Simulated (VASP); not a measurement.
Output of a VASP run:

OUTCAR:
```
 ion  position               nearest neighbor table
   1  0.000  0.000  0.000-   2 2.58   3 2.58   3 2.58   2 2.58   3 2.58   2 2.58
   2  0.333  0.667  0.230-   1 2.58   1 2.58   1 2.58
   3  0.667  0.333  0.770-   1 2.58   1 2.58   1 2.58
  LATTYP: Found a hexagonal cell.
 ALAT       =     3.6634950867
 C/A-ratio  =     1.7619301259
 Subroutine PRICEL returns:
 Original cell was already a primitive cell.
 Subroutine GETGRP returns: Found 12 space group operations
The static configuration has the point symmetry D_3d.
The dynamic configuration has the point symmetry D_3d.
 Subroutine INISYM returns: Found 12 space group operations
 Subroutine IBZKPT returns following result:
 Found     35 irreducible k-points:

 Following reciprocal coordinates:
            Coordinates               Weight
  0.000000  0.000000  0.000000      1.000000
  0.125000  0.000000  0.000000      6.000000
  0.250000  0.000000  0.000000      6.000000
  0.375000  0.000000  0.000000      6.000000
  0.500000  0.000000  0.000000      3.000000
  0.125000  0.125000  0.000000      6.000000
  0.250000  0.125000  0.000000     12.000000
  0.375000  0.125000  0.000000     12.000000
  0.250000  0.250000  0.000000      6.000000
  0.375000  0.250000  0.000000      6.000000
  0.000000  0.000000  0.250000      2.000000
  0.125000  0.000000  0.250000      6.000000
  0.000000  0.125000  0.250000      6.000000
  0.250000  0.000000  0.250000      6.000000
  0.000000  0.250000  0.250000      6.000000
  0.375000  0.000000  0.250000      6.000000
  0.000000  0.375000  0.250000      6.000000
  0.500000  0.000000  0.250000      6.000000
  0.125000  0.125000  0.250000     12.000000
  0.250000  0.125000  0.250000     12.000000
 -0.125000  0.375000  0.250000     12.000000
  0.375000  0.125000  0.250000     12.000000
 -0.125000  0.500000  0.250000     12.000000
  0.250000  0.250000  0.250000     12.000000
  0.375000  0.250000  0.250000     12.000000
  0.000000  0.000000  0.500000      1.000000
  0.125000  0.000000  0.500000      6.000000
  0.250000  0.000000  0.500000      6.000000
  0.375000  0.000000  0.500000      6.000000
  0.500000  0.000000  0.500000      3.000000
  0.125000  0.125000  0.500000      6.000000
  0.250000  0.125000  0.500000     12.000000
  0.375000  0.125000  0.500000     12.000000
  0.250000  0.250000  0.500000      6.000000
  0.375000  0.250000  0.500000      6.000000
   k-points           NKPTS =     35   k-points in BZ     NKDIM =     35   number of bands    NBANDS=     17
   number of dos      NEDOS =    601   number of ions     NIONS =      3
   total plane-waves  NPLWV =  37632
   dimension x,y,z NGX =    28 NGY =   28 NGZ =   48
   dimension x,y,z NGXF=    56 NGYF=   56 NGZF=   96
   ions per type =               1   2
   PREC   = accura    normal or accurate (medium, high low for compatibility)
   ISTART =      0    job   : 0-new  1-cont  2-samecut
   ICHARG =      2    charge: 1-file 2-atom 10-const
   ISPIN  =      1    spin polarized calculation?
   LNONCOLLINEAR =      F non collinear calculations
   LSORBIT =      F    spin-orbit coupling
   INIWAV =      1    electr: 0-lowe 1-rand  2-diag
   ENCUT  =  520.0 eV  38.22 Ry    6.18 a.u.   6.81  6.81 12.00*2*pi/ulx,y,z
   NELM   =    100;   NELMIN=  2; NELMDL= -5     # of ELM steps
   EDIFF  = 0.1E-06   stopping-criterion for ELM
   LREAL  =      F    real-space projection
   NLSPLINE    = F    spline interpolate recip. space projectors
   LMAXMIX     =    4 max onsite mixed and CHGCAR
   VOSKOWN=      0    Vosko Wilk Nusair interpolation
   EDIFFG = 0.1E-05   stopping-criterion for IOM
   NSW    =      0    number of steps for IOM
   NBLOCK =      1;   KBLOCK =      1    inner block; outer block
   IBRION =     -1    ionic relax: 0-MD 1-quasi-New 2-CG
   NFREE  =      0    steps in history (QN), initial steepest desc. (CG)
   ISIF   =      2    stress and relaxation
   ISYM   =      2    0-nonsym 1-usesym 2-fastsym
...
```

OSZICAR:
```
       N       E                     dE             d eps       ncg     rms          rms(c)
DAV:   1     0.214547702087E+03    0.21455E+03   -0.13112E+04  1200   0.180E+03
DAV:   2     0.228040468285E+02   -0.19174E+03   -0.18872E+03  1240   0.407E+02
DAV:   3    -0.941360564602E-01   -0.22898E+02   -0.22526E+02  1500   0.137E+02
DAV:   4    -0.848157101988E+00   -0.75402E+00   -0.75290E+00  1453   0.258E+01
DAV:   5    -0.861783706065E+00   -0.13627E-01   -0.13623E-01  1619   0.360E+00    0.137E+01
DAV:   6     0.420518753071E+00    0.12823E+01   -0.15562E+01  1471   0.623E+01    0.409E+00
DAV:   7     0.234536462140E+01    0.19248E+01   -0.33823E+00  1295   0.214E+01    0.204E+00
DAV:   8     0.258266564831E+01    0.23730E+00   -0.11171E+00  1413   0.176E+01    0.219E+00
DAV:   9     0.241355880870E+01   -0.16911E+00   -0.60409E-01  1325   0.778E+00    0.112E+00
DAV:  10     0.243080927516E+01    0.17250E-01   -0.20460E-01  1329   0.354E+00    0.876E-01
DAV:  11     0.243256626643E+01    0.17570E-02   -0.27984E-02  1431   0.250E+00    0.346E-01
DAV:  12     0.242749617392E+01   -0.50701E-02   -0.92468E-03  1286   0.127E+00    0.137E-01
DAV:  13     0.242727905019E+01   -0.21712E-03   -0.12760E-03  1451   0.414E-01    0.134E-01
DAV:  14     0.242703804017E+01   -0.24101E-03   -0.20683E-04  1539   0.178E-01    0.334E-02
DAV:  15     0.242704799896E+01    0.99588E-05   -0.11672E-04  1402   0.999E-02    0.156E-02
DAV:  16     0.242703505889E+01   -0.12940E-04   -0.39056E-05  1526   0.562E-02    0.171E-02
DAV:  17     0.242703151940E+01   -0.35395E-05   -0.67523E-06  1335   0.307E-02    0.644E-03
DAV:  18     0.242703199040E+01    0.47100E-06   -0.21015E-06  1511   0.158E-02    0.296E-03
DAV:  19     0.242703133197E+01   -0.65843E-06   -0.75935E-07  1430   0.974E-03    0.113E-03
DAV:  20     0.242703213429E+01    0.80232E-06   -0.11011E-07  1003   0.478E-03    0.493E-04
DAV:  21     0.242703214633E+01    0.12040E-07   -0.27316E-08   711   0.207E-03
   1 F= 0.24270321E+01 E0= 0.24270321E+01  d E =0.000000E+00
       N       E                     dE             ncg
       N       E                     dE             ncg
```

File OUTCAR:
```
------------------------ aborting loop because EDIFF is reached ----------------------------------------
  FORCE on cell =-STRESS in cart. coord.  units (eV):
  Direction    XX          YY          ZZ          XY          YZ          ZX
  --------------------------------------------------------------------------------------
  Total       -0.0600384     -0.0600384     -0.0293671     -0.0000000      0.0000000      0.0000000
  in kB       -1.2821337     -1.2821339     -0.6271425     -0.0000000      0.0000000      0.0000000
  external PRESSURE =      -1.0638034 kB  Pullay stress =       0.0000000 kB
  volume of cell :       75.03
      direct lattice vectors                 reciprocal lattice vectors
     1.831747423 -3.172679881  0.000000000     0.272963398 -0.157595477  0.000000000
     1.831747423  3.172679881  0.000000000     0.272963398  0.157595477  0.000000000
     0.000000000  0.000000000  6.454822359     0.000000000  0.000000000  0.154922931
 POSITION                                       TOTAL-FORCE (eV/Angst)
 -----------------------------------------------------------------------------------
      0.00000      0.00000      0.00000         0.000000      0.000000      0.000000
      1.83175      1.05756      1.48211        -0.000000     -0.000000     -0.000645
      1.83175     -1.05756      4.97271        -0.000000      0.000000      0.000645
 -----------------------------------------------------------------------------------
    total drift:                                0.000000     -0.000000      0.000000
  FREE ENERGIE OF THE ION-ELECTRON SYSTEM (eV)
  ---------------------------------------------------
  free  energy   TOTEN  =         2.4270321463 eV

  energy  without entropy=        2.4270321463  energy(sigma->0) =        2.42703215

 total charge

# of ion       s       p       d       tot
------------------------------------------
    1        0.945   1.033  10.151  12.130
    2        1.351   2.337   0.000   3.689
    3        1.351   2.337   0.000   3.689
--------------------------------------------------
tot          3.648   5.708  10.151  19.508

 Electric field gradients after diagonalization (V/A^2)
 (convention: |V_zz| > |V_xx| > |V_yy|)
----------------------------------------------------------------------
 ion       V_xx      V_yy      V_zz     asymmetry (V_yy - V_xx)/ V_zz
----------------------------------------------------------------------
   1      -3.746    -3.742     7.487       0.001
   2      21.943    21.942   -43.884       0.000
   3      21.943    21.942   -43.884       0.000
```
(Selected blocks of OUTCAR.)

POSCAR:
```
SnS2
1
    1.8317474226    -3.1726798814     0.0000000000
    1.8317474226     3.1726798814     0.0000000000
    0.0000000000     0.0000000000     6.4548223594
Sn S
1 2
Direct
  0.0000000000   0.0000000000   0.0000000000
  0.3333330000   0.6666670000   0.2296124306
  0.6666670000   0.3333330000   0.7703875694
```

Q: Write an INCAR and KPOINTS that could have produced this output.

A: This is not unique; one that fits is the input of the run itself, revTPSS meta-GGA, plane waves, VASP's PBE PAW potentials (set 64).

File KPOINTS_OPT:
```
k-points along high-symmetry lines
6
Line-mode
Reciprocal
  0.000000   0.000000   0.000000 ! GAMMA
  0.500000  -0.000000   0.000000 ! M

  0.500000  -0.000000   0.000000 ! M
  0.333333   0.333333   0.000000 ! K

  0.333333   0.333333   0.000000 ! K
  0.000000   0.000000   0.000000 ! GAMMA

  0.000000   0.000000   0.000000 ! GAMMA
  0.000000   0.000000   0.500000 ! A

  0.000000   0.000000   0.500000 ! A
  0.500000  -0.000000   0.500000 ! L

  0.500000  -0.000000   0.500000 ! L
  0.333333   0.333333   0.500000 ! H

  0.333333   0.333333   0.500000 ! H
  0.000000   0.000000   0.500000 ! A

  0.500000  -0.000000   0.500000 ! L
  0.500000  -0.000000   0.000000 ! M

  0.333333   0.333333   0.500000 ! H
  0.333333   0.333333   0.000000 ! K
```

KPOINTS:
```
K-points
0
G
  8 8 4
```

INCAR:
```
ALGO = Normal
EDIFF = 1E-7
ENCUT = 520
ISIF = 2
ISMEAR = -5
LASPH = .True.
LCHARG = .False.
LEFG = .True.
LMAXMIX = 4
LMIXTAU = .True.
LORBIT = 11
LREAL = .False.
LWAVE = .False.
METAGGA = RTPSS
NEDOS = 601
NELM = 100
PREC = Accurate
SYSTEM = SnS2
```

POTCAR, in this order: Sn_d S (PBE.64 set). Program: vasp_std.

The path is coarsely sampled, so an indirect gap can come out somewhat too large. Without a dispersion term in the relaxation, distances and binding between the weakly bound layers, chains or molecules are unreliable, and so is what depends on them.

The compound is SnS2 in the 1T layered structure. It was relaxed first, which changed the volume by +10 %.
